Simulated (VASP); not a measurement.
Energy against volume of NbN (rock salt). Calculation: vdW-DF2, VASP's PBE PAW potentials (set 64) (plane waves; VASP). Numerical set-up: 520 eV cut-off, 14×14×14 Γ-centred mesh, first-order Methfessel-Paxton smearing of 0.10 eV, potentials Nb_sv N.

```json
[
 {"V (Å³/atom)": "11.186", "E (eV/atom)": "-7.41385"},
 {"V (Å³/atom)": "11.532", "E (eV/atom)": "-7.42305"},
 {"V (Å³/atom)": "11.878", "E (eV/atom)": "-7.41538"},
 {"V (Å³/atom)": "12.224", "E (eV/atom)": "-7.39338"}
]
```

### Question
Fit these four points and predict the energy of the run at 10.840 Å³/atom.

### Answer
A cubic in V^(−2/3), the third-order Birch-Murnaghan form, passes through the four points with V0 = 11.54 Å³/atom and B0 = 259 GPa, and gives -7.3848 eV/atom there. The run gave -7.3848 eV/atom, +0.0 meV/atom from the fit; all five points give B0 = 259 GPa.

The compound is NbN in the rock salt structure, the cubic δ form, which competes with hexagonal ones. It was relaxed first, which changed the volume by +9 %.
